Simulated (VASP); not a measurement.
# SmSb (Pm-3m) in VASP: a series of runs

The runs below take SmSb through single point, relaxation of cell and atoms, with PBE.

Program: VASP 6.6.1. These are calculated values, not measurements. Logs are shortened: lines on timing, memory, paths and dates and some standing lists are left out, and cuts for length are marked.

## (1) The cell of the first run

It takes space group Pm-3m (No. 221, cubic). Conventional cell: a = 3.852 Å, b = 3.852 Å, c = 3.852 Å, α = 90.00°, β = 90.00°, γ = 90.00°. Sm (site symmetry m-3m) has 8 Sb at 3.34 Å and 6 Sm at 3.85 Å within 4.4 Å. Sb (site symmetry m-3m) has 8 Sm at 3.34 Å and 6 Sb at 3.85 Å within 4.4 Å.

The cell was generated, and may not be a known phase.

## (2) Single point, PBE

Contents of INCAR:

```
SYSTEM = SmSb
PREC = Accurate ; ENCUT = 500
EDIFF = 1E-6 ; ISMEAR = 0
SIGMA = 0.1 ; LREAL = .False.
LASPH = .True. ; NELM = 200
ALGO = Normal ; ISIF = 2
LWAVE = .False. ; LCHARG = .False.
GGA = PE ; NBANDS = 15
GGA_COMPAT = .False. ; LMAXMIX = 6
```

Contents of KPOINTS:

```
regular mesh
0
Gamma
  14 14 14
  0 0 0
```

Contents of POSCAR:

```
SmSb
1.0
    3.8515631489      0.0000000000      0.0000000000
    0.0000000000      3.8515631489      0.0000000000
    0.0000000000      0.0000000000      3.8515631489
Sm Sb
1 1
Direct
    0.0000000000      0.0000000000      0.0000000000
    0.5000000000      0.5000000000      0.5000000000
```

Potentials or basis: VASP PAW PBE potentials, release 64 (Sm_3, Sb), 4f in core.

Run with:

```bash
cat potpaw_PBE.64/Sm_3/POTCAR potpaw_PBE.64/Sb/POTCAR > POTCAR
mpirun -np 1 vasp_std > vasp.out
```

OUTCAR:

```text
SYSTEM = SmSb
   PREC = Accurate
   ENCUT = 500
   EDIFF = 1E-6
   ISMEAR = 0
   LREAL = .False.
   LASPH = .True.
   NELM = 200
   ISIF = 2
   GGA = PE

 ion  position               nearest neighbor table
   1  0.000  0.000  0.000-   2 3.34   2 3.34   2 3.34   2 3.34   2 3.34   2 3.34   2 3.34   2 3.34

   2  0.500  0.500  0.500-   1 3.34   1 3.34   1 3.34   1 3.34   1 3.34   1 3.34   1 3.34   1 3.34

  LATTYP: Found a simple cubic cell.
 ALAT       =     3.8515631489

  Lattice vectors:

 A1 = (   3.8515631489,   0.0000000000,   0.0000000000)
 A2 = (   0.0000000000,   3.8515631489,   0.0000000000)
 A3 = (   0.0000000000,   0.0000000000,   3.8515631489)

Analysis of symmetry for initial positions (statically):
=====================================================================
 Subroutine PRICEL returns:
 Original cell was already a primitive cell.

 Routine SETGRP: Setting up the symmetry group for a
 simple cubic supercell.

 Subroutine GETGRP returns: Found 48 space group operations
 (whereof 48 operations were pure point group operations)
 out of a pool of 48 trial point group operations.

The static configuration has the point symmetry O_h .

Analysis of symmetry for dynamics (positions and initial velocities):
=====================================================================
 Subroutine PRICEL returns:
 Original cell was already a primitive cell.

 Routine SETGRP: Setting up the symmetry group for a
 simple cubic supercell.

 Subroutine GETGRP returns: Found 48 space group operations
 (whereof 48 operations were pure point group operations)
 out of a pool of 48 trial point group operations.

The dynamic configuration has the point symmetry O_h .

 Subroutine INISYM returns: Found 48 space group operations
 (whereof 48 operations are pure point group operations),
 and found     1 'primitive' translations

----------------------------------------------------------------------------------------

                                     Primitive cell

  volume of cell :      57.1362

  direct lattice vectors                    reciprocal lattice vectors
     3.851563149  0.000000000  0.000000000     0.259634845  0.000000000  0.000000000
     0.000000000  3.851563149  0.000000000     0.000000000  0.259634845  0.000000000
     0.000000000  0.000000000  3.851563149     0.000000000  0.000000000  0.259634845

  length of vectors
     3.851563149  3.851563149  3.851563149     0.259634845  0.259634845  0.259634845

  position of ions in fractional coordinates (direct lattice)
     0.000000000  0.000000000  0.000000000
     0.500000000  0.500000000  0.500000000

  ion indices of the primitive-cell ions
   primitive index   ion index
                 1           1
                 2           2

----------------------------------------------------------------------------------------

 KPOINTS: regular mesh

Automatic generation of k-mesh.
 Grid dimensions read from file:
 generate k-points for:   14   14   14

 Generating k-lattice:

  Cartesian coordinates                     Fractional coordinates (reciprocal lattice)
     0.018545346  0.000000000  0.000000000     0.071428571  0.000000000  0.000000000
     0.000000000  0.018545346  0.000000000     0.000000000  0.071428571  0.000000000
     0.000000000  0.000000000  0.018545346     0.000000000  0.000000000  0.071428571

  Length of vectors
     0.018545346  0.018545346  0.018545346

  Shift w.r.t. Gamma in fractional coordinates (k-lattice)
     0.000000000  0.000000000  0.000000000

 Subroutine IBZKPT returns following result:
 ===========================================

 Found    120 irreducible k-points:

 Following reciprocal coordinates:
            Coordinates               Weight
  0.000000  0.000000  0.000000      1.000000
  0.071429  0.000000  0.000000      6.000000
  0.142857  0.000000  0.000000      6.000000
  0.214286  0.000000  0.000000      6.000000
  0.285714  0.000000  0.000000      6.000000
  0.357143  0.000000  0.000000      6.000000
[... 16 lines left out ...]
  0.285714  0.214286  0.000000     24.000000
  0.357143  0.214286  0.000000     24.000000
 [... further k-points ...]
   k-points           NKPTS =    120   k-points in BZ     NKDIM =    120   number of bands    NBANDS=     15
   number of dos      NEDOS =    301   number of ions     NIONS =      2
   total plane-waves  NPLWV =  21952
   dimension x,y,z NGX =    28 NGY =   28 NGZ =   28
   dimension x,y,z NGXF=    56 NGYF=   56 NGZF=   56
   ions per type =               1   1
   NGX,Y,Z   is equivalent  to a cutoff of  12.09, 12.09, 12.09 a.u.
   NGXF,Y,Z  is equivalent  to a cutoff of  24.17, 24.17, 24.17 a.u.
 SYSTEM =  SmSb
   PREC   = accura    normal or accurate (medium, high low for compatibility)
   ISTART =      0    job   : 0-new  1-cont  2-samecut
   ICHARG =      2    charge: 1-file 2-atom 10-const
   ISPIN  =      1    spin polarized calculation?
   LNONCOLLINEAR =      F non collinear calculations
   LSORBIT =      F    spin-orbit coupling
   LASPH  =      T    aspherical Exc in radial PAW
   ENCUT  =  500.0 eV  36.75 Ry    6.06 a.u.   7.02  7.02  7.02*2*pi/ulx,y,z
   NELM   =    200;   NELMIN=  2; NELMDL= -5     # of ELM steps
   EDIFF  = 0.1E-05   stopping-criterion for ELM
   LREAL  =      F    real-space projection
   EDIFFG = 0.1E-04   stopping-criterion for IOM
   NSW    =      0    number of steps for IOM
   IBRION =     -1    ionic relax: 0-MD 1-quasi-New 2-CG
   NFREE  =      0    steps in history (QN), initial steepest desc. (CG)
   ISIF   =      2    stress and relaxation
   ISYM   =      2    0-nonsym 1-usesym 2-fastsym
   POTIM  = 0.5000    time-step for ionic-motion
   TEBEG  =    0.0;   TEEND  =   0.0 temperature during run
   PSTRESS=    0.0 pullay stress
   NELECT =      16.0000    total number of electrons
   NUPDOWN=      -1.0000    fix difference up-down
   EMIN   =  10.00;   EMAX   =-10.00  energy-range for DOS
   EFERMI =   0.00;   METHOD = LEGACY
   ISMEAR =     0;   SIGMA  =   0.10  broadening in eV -4-tet -1-fermi 0-gaus
   EFERMI_NEDOS =   21; number of points for ismear=-14 and -15
   IALGO  =     38    algorithm
   IMIX   =      4    mixing-type and parameters
     AMIX     =   0.40;   BMIX     =  1.00
     AMIX_MAG =   1.60;   BMIX_MAG =  1.00
  volume/ion in A,a.u.               =      28.57       192.79
  Fermi-wavevector in a.u.,A,eV,Ry     =   1.071053  2.023997 15.607997  1.147155
  Thomas-Fermi vector in A             =   2.206782
   LORBIT       =      0    0 simple, 1 ext, 2 COOP (PROOUT), +10 PAW based schemes
   GGA     = PE    functional components
   LHFCALC =     F    Hartree Fock is set to
   AEXX    =    0.0000 exact exchange contribution
   IVDW    =     0    specifies the selected vdW correction
   LEPSILON=     F    determine dielectric tensor
   LRPA    =     F    only Hartree local field effects (RPA)
 non-spin polarized calculation
 Gauss-broadening in eV      SIGMA  =   0.10
  energy-cutoff  :      500.00
  volume of cell :       57.14
 maximum number of plane-waves:      1472
   NGX = 15   NGY = 15   NGZ = 15

 number of electron      15.9999999 magnetization

 Free energy of the ion-electron system (eV)
  ---------------------------------------------------
  ext. energy  EPLUGINS =         0.00000000
  ---------------------------------------------------
  free energy    TOTEN  =       -10.49784090 eV

  energy without entropy =      -10.48781957  energy(sigma->0) =      -10.49283024

 E-fermi :   5.8476     XC(G=0): -10.1855

 val. band max:        5.8267801765   @ k =   0.4286   0.0714   0.0000
 cond. band min:       5.8483675248   @ k =   0.5000   0.2857   0.0714
 fundamental gap:      0.0215873483
 Fermi energy:         5.8475690905

 k-point     1 :       0.0000    0.0000    0.0000
  band No.  band energies     occupation
      1     -35.6321      2.00000
      2     -14.9195      2.00000
      3     -14.9195      2.00000
      4     -14.9195      2.00000
      5      -4.4232      2.00000
      6       5.0743      2.00000
      7       5.0743      2.00000
      8       6.4006      0.00000
      9       6.4006      0.00000
     10       6.4006      0.00000
     11       9.1399      0.00000
     12       9.1399      0.00000
     13       9.1399      0.00000
     14       9.2869      0.00000
     15      14.7026      0.00000

 k-point     2 :       0.0714    0.0000    0.0000
  band No.  band energies     occupation
      1     -35.6314      2.00000
      2     -14.9358      2.00000
      3     -14.9179      2.00000
      4     -14.9179      2.00000
      5      -4.3696      2.00000
      6       4.8383      2.00000
      7       5.1032      2.00000
      8       6.3049      0.00000
      9       6.3049      0.00000
     10       6.3877      0.00000
     11       9.1509      0.00000
     12       9.2576      0.00000
     13       9.2576      0.00000
     14       9.6375      0.00000
     15      14.2715      0.00000

 k-point     3 :       0.1429    0.0000    0.0000
  band No.  band energies     occupation
      1     -35.6293      2.00000
      2     -14.9812      2.00000
      3     -14.9133      2.00000
      4     -14.9133      2.00000
      5      -4.2134      2.00000
      6       4.1665      2.00000
      7       5.1872      2.00000
      8       6.0667      0.00194
      9       6.0667      0.00194
     10       6.5955      0.00000
     11       9.1822      0.00000
     12       9.5702      0.00000
     13       9.5702      0.00000
     14      10.3751      0.00000
     15      13.4572      0.00000
[... 343 lines left out ...]
 k-point    23 :       0.2857    0.2143    0.0000
  band No.  band energies     occupation
      1     -35.6173      2.00000
      2     -15.0969      2.00000
      3     -15.0172      2.00000
      4     -14.8887      2.00000
      5      -3.3860      2.00000
      6       2.6999      2.00000
      7       3.9662      2.00000
      8       5.7092      1.94965
      9       6.2023      0.00000
     10       8.2782      0.00000
     11       8.5525      0.00000
     12       8.9238      0.00000
     13      10.9360      0.00000
     14      12.2999      0.00000
     15      13.8807      0.00000

 k-point    24 :       0.3571    0.2143    0.0000
  band No.  band energies     occupation
      1     -35.6143      2.00000
      2     -15.1563      2.00000
      3     -15.0087      2.00000
      4     -14.8827      2.00000
      5      -3.1542      2.00000
      6       2.1519      2.00000
      7       4.0729      2.00000
      8       5.6361      1.99722
      9       6.1636      0.00001
     10       8.3054      0.00000
     11       8.9915      0.00000
     12       9.3323      0.00000
     13      10.8243      0.00000
     14      11.8558      0.00000
     15      13.1434      0.00000

 [... further k-points ...]
[... 5 lines left out ...]
  --------------------------------------------------------------------------------------
  -------------------------------------------------------------------------------------
  Total        0.1617427      0.1617427      0.1617427      0.0000000      0.0000000     -0.0000000
  in kB        4.5354909      4.5354909      4.5354909      0.0000000      0.0000000     -0.0000000
  external PRESSURE =       4.5354909 kB  Pullay stress =       0.0000000 kB

 VOLUME and BASIS-vectors are now :
 -----------------------------------------------------------------------------
  energy-cutoff  :      500.00
  volume of cell :       57.14
      direct lattice vectors                 reciprocal lattice vectors
     3.851563149  0.000000000  0.000000000     0.259634845  0.000000000  0.000000000
     0.000000000  3.851563149  0.000000000     0.000000000  0.259634845  0.000000000
     0.000000000  0.000000000  3.851563149     0.000000000  0.000000000  0.259634845

 POSITION                                       TOTAL-FORCE (eV/Angst)
 -----------------------------------------------------------------------------------
      0.00000      0.00000      0.00000         0.000000      0.000000      0.000000
      1.92578      1.92578      1.92578         0.000000      0.000000      0.000000
 -----------------------------------------------------------------------------------
    total drift:                               -0.000000      0.000000     -0.000000

  FREE ENERGIE OF THE ION-ELECTRON SYSTEM (eV)
  ---------------------------------------------------
  free  energy   TOTEN  =       -10.4978409038 eV

  energy  without entropy=      -10.4878195731  energy(sigma->0) =      -10.49283024
```

Run time: 1.9 min. Hardware: 1 thread of Intel Xeon 8259CL, shared host; peak memory 0.24 GiB.

Results:

```
Free energy            : -10.4978 eV
Pressure               : 0.5 GPa
Band gap on the k mesh : zero (bands 8 and 9 overlap by 0.91 eV)
```

Levels at points of the mesh, in eV from the Fermi level:
| k point | band 4 | band 5 | band 6 | band 7 | band 8 | band 9 | band 10 | band 11 | band 12 | band 13 |
| --- | --- | --- | --- | --- | --- | --- | --- | --- | --- | --- |
| (0.00, 0.00, 0.00) | -20.77 | -10.27 | -0.77 | -0.77 | 0.55 | 0.55 | 0.55 | 3.29 | 3.29 | 3.29 |
| (0.50, 0.00, 0.00) | -20.73 | -8.81 | -4.85 | -0.77 | -0.77 | -0.04 | 3.53 | 4.42 | 4.95 | 5.61 |
| (0.50, 0.50, 0.00) | -20.71 | -8.66 | -2.65 | -2.65 | -0.74 | 1.66 | 1.66 | 1.72 | 2.68 | 4.89 |
| (0.50, 0.50, 0.50) | -20.97 | -7.41 | -3.78 | -3.78 | -3.78 | 3.65 | 3.65 | 3.65 | 5.04 | 5.04 |

Caveat: spin-orbit coupling is left out, which moves the levels of the heavy elements; the 4f electrons are frozen in the core, so they carry no moment and show no levels. Spin polarisation is off, so any magnetic state and its effect on volume and gap are missing.

## (3) Relaxation of cell and atoms, PBE

This run uses another cell than the first one, of 28.50 Å³/atom.

Contents of INCAR:

```
ALGO     = Normal         # electronic algorithm
EDIFF    = 1E-7           # SCF threshold, eV
EDIFFG   = -0.01          # ionic threshold
ENCUT    = 500            # plane-wave cutoff, eV
GGA      = PE             # functional
GGA_COMPAT= False        
IBRION   = 2              # ionic algorithm
ISIF     = 3              # what is computed and relaxed
ISMEAR   = 0              # smearing method
LASPH    = True           # aspherical terms in the spheres
LCHARG   = False          # write CHGCAR
LMAXMIX  = 6              # l up to which the mixer works
LREAL    = False          # projectors in reciprocal space
LWAVE    = False          # write WAVECAR
NELM     = 200            # most SCF steps
NELMIN   = 4            
NSW      = 100            # ionic steps
PREC     = Accurate       # precision mode
SIGMA    = 0.1            # smearing width, eV
```

Contents of KPOINTS:

```
k-points
0
Gamma
  14 14 14
```

Contents of POSCAR:

```
SmSb
1.0
    3.8484219409      0.0000000000      0.0000000000
    0.0000000000      3.8484219409      0.0000000000
    0.0000000000      0.0000000000      3.8484219409
Sm Sb
1 1
Direct
    0.0000000000      0.0000000000      0.0000000000
    0.5000000000      0.5000000000      0.5000000000
```

Potentials or basis: VASP PAW PBE potentials, release 64 (Sm_3, Sb), 4f in core.

Run with:

```bash
cat potpaw_PBE.64/Sm_3/POTCAR potpaw_PBE.64/Sb/POTCAR > POTCAR
mpirun -np 1 vasp_std > vasp.out
```

Run time: 3.4 min. Hardware: 1 thread of Intel Xeon 8259CL, shared host; peak memory 0.24 GiB.

Results (log left out):

* Free energy: -10.4984 eV
* Relaxed volume: 28.78 Å³/atom
* Relaxed cell: a = 3.861 Å, b = 3.861 Å, c = 3.861 Å, α = 90.00°, β = 90.00°, γ = 90.00°
* Space group after relaxing (to 0.1 Å): Pm-3m (No. 221)
* Energy gained by relaxing: 0.5 meV/atom
* Ionic steps: 3
* Pressure after relaxing: 0.0 GPa
* Band gap on the k mesh: zero (bands 8 and 9 overlap by 0.89 eV)

Step by step:
| step | energy change (eV) | largest force (eV/Å) | pressure (GPa) | volume (Å³) |
| --- | --- | --- | --- | --- |
| 1 | 0.0000 | 0.0000 | 0.62 | 57.00 |
| 2 | -0.0007 | 0.0000 | -0.36 | 57.91 |
| 3 | -0.0011 | 0.0000 | 0.00 | 57.56 |

Final structure:
```cif
data_structure
_symmetry_space_group_name_H-M 'P 1'
_symmetry_Int_Tables_number 1
_cell_length_a 3.8610
_cell_length_b 3.8610
_cell_length_c 3.8610
_cell_angle_alpha 90.000
_cell_angle_beta 90.000
_cell_angle_gamma 90.000
_cell_volume 57.56
loop_
_atom_site_label
_atom_site_type_symbol
_atom_site_fract_x
_atom_site_fract_y
_atom_site_fract_z
_atom_site_occupancy
Sm1 Sm 0.00000 0.00000 0.00000 1
Sb1 Sb 0.50000 0.50000 0.50000 1
```

Levels at points of the mesh, in eV from the Fermi level:
| k point | band 5 | band 6 | band 7 | band 8 | band 9 | band 10 | band 11 | band 12 |
| --- | --- | --- | --- | --- | --- | --- | --- | --- |
| (0.00, 0.00, 0.00) | -10.24 | -0.76 | -0.76 | 0.54 | 0.54 | 0.54 | 3.27 | 3.27 |
| (0.50, 0.00, 0.00) | -8.80 | -4.82 | -0.76 | -0.76 | -0.04 | 3.50 | 4.38 | 4.95 |
| (0.50, 0.50, 0.00) | -8.64 | -2.64 | -2.64 | -0.74 | 1.66 | 1.66 | 1.70 | 2.64 |
| (0.50, 0.50, 0.50) | -7.42 | -3.75 | -3.75 | -3.75 | 3.62 | 3.62 | 3.62 | 4.99 |

Caveat: spin-orbit coupling is left out, which moves the levels of the heavy elements; the 4f electrons are frozen in the core, so they carry no moment and show no levels. Spin polarisation is off, so any magnetic state and its effect on volume and gap are missing.

The gap in the log of VASP goes by the Fermi energy; the results here count the filled bands.